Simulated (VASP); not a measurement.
VASP runs on Pb (space group Fm-3m) share one base input (PBE GGA, plane waves, VASP's PBE PAW potentials (set 64)) and change the settings named in each case.

**POSCAR**
```
Pb
1
    0.0000000000     2.4750000000     2.4750000000
    2.4750000000     0.0000000000     2.4750000000
    2.4750000000     2.4750000000     0.0000000000
Pb
1
Direct
  0.0000000000   0.0000000000   0.0000000000
```

**KPOINTS**
```
Automatic mesh
0
Gamma
11 11 11
0 0 0
```

**INCAR**
```
SYSTEM = Pb
PREC = Accurate
ENCUT = 300
EDIFF = 1E-6
NELM = 100
ALGO = Normal
LREAL = .FALSE.
LASPH = .TRUE.
ISMEAR = 0
SIGMA = 0.1
GGA = PE
LMAXMIX = 4
LWAVE = .FALSE.
LCHARG = .FALSE.
ISIF = 2
```

POTCAR, in this order: Pb_d (PBE.64 set). Program: vasp_std.

| change | E(σ→0) (eV/atom) | pressure (GPa) | −TS (eV) |
|---|---|---|---|
| base run | -3.5553 | 1.57 | -0.0016 |
| GGA removed, POTCAR Pb_d (LDA.64 set) | -4.2494 | ___ | ___ |
| GGA_COMPAT = .FALSE., LNONCOLLINEAR = .TRUE., LSORBIT = .TRUE., MAGMOM = 0.0 0.0 0.0, program vasp_ncl | -4.0901 | 1.57 | ___ |
| KPOINTS 3×3×3 Γ-centred mesh | -3.2646 | 0.69 | -0.0332 |

What belongs in the gaps?

- GGA removed, POTCAR Pb_d (LDA.64 set), pressure (GPa): -2.70
- GGA removed, POTCAR Pb_d (LDA.64 set), −TS (eV): -0.0015
- GGA_COMPAT = .FALSE., LNONCOLLINEAR = .TRUE., LSORBIT = .TRUE., MAGMOM = 0.0 0.0 0.0, program vasp_ncl, −TS (eV): -0.0017

Energies of different potentials or functionals have different zeros.  Unless said otherwise, spin-orbit coupling is left out, though it shifts the bands of the heavy elements here. At 300 eV the pressure can carry a Pulay error.

Left out are runs that ran out of time, are held back, or changed the cell or the kind of run, fixed moments of cells without a moment, rows past the twelfth, gaps on odd meshes, pressures of charged cells and columns that move by less than the noise.

The structure is a typed Pb crystal (Fm-3m). The cell was not relaxed at this level.
